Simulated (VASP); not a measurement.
RuF2:

```xyz
3
Lattice="1.4766 0.8525 4.4644 -1.4766 0.8525 4.4644 0.0000 -1.7051 4.4644" Properties=species:S:1:pos:R:3 pbc="T T T"
Ru    0.0000    0.0000    0.0000
F     0.0000    0.0000    3.3751
F     0.0000    0.0000   10.0181
```

The cell was built by a generator and needn't be a form met in nature.

Base run:

- Program: VASP 6.6.1
- Functional: PBEsol
- Potentials or basis: VASP PAW PBE potentials, release 64 (Ru_pv, F)
- Cutoff: 520 eV
- k mesh: 7 × 7 × 7
- Occupations: gaussian, width 0.05 eV
- Spin: collinear spin, random start
- Starting moments: [0.28, 0.0, 0.0] μB
- Hubbard terms: Ru d U = 8 eV

Its results: band gap on the k mesh 4.67 eV, indirect (least direct gap 4.72 eV); pressure 32.9 GPa; net moment 0.00 μB per cell; largest force 1.858 eV/Å.

Q: The run is repeated on the same cell with these changes: hubbard terms from Ru d U = 8 eV to none; moments at the start from [0.28, 0.0, 0.0] to [-0.05, 0.0, 0.0]. What comes out?

A: Band gap on the k mesh 0.68 eV, indirect (least direct gap 1.05 eV); pressure 23.8 GPa; net moment 0.00 μB per cell; largest force 1.137 eV/Å.

Caveats: an odd mesh through Γ misses points on the zone boundary, where band edges often lie; the pressure on the cell as given is tens of GPa (some runs); the PAW data sets were made with another functional, which shifts forces and pressure a little (some runs); so large a pressure means that the cell lies far from this level's equilibrium, or that cutoff or potentials fall short (some runs); the potentials were made for another functional, which shifts forces and pressure (some runs).

Not every run made on this cell is shown here.

Wall-clock times with 3 atoms in the input: PBEsol single point, 74 s; PBEsol+U single point, 88 s. They ran on one MPI rank of AMD EPYC 9R45 (Zen 5). Launch command: `mpirun -np 1 vasp_std > vasp.out`. Each time covers all that its run computed. The hosts were shared with other jobs, which can slow a run.
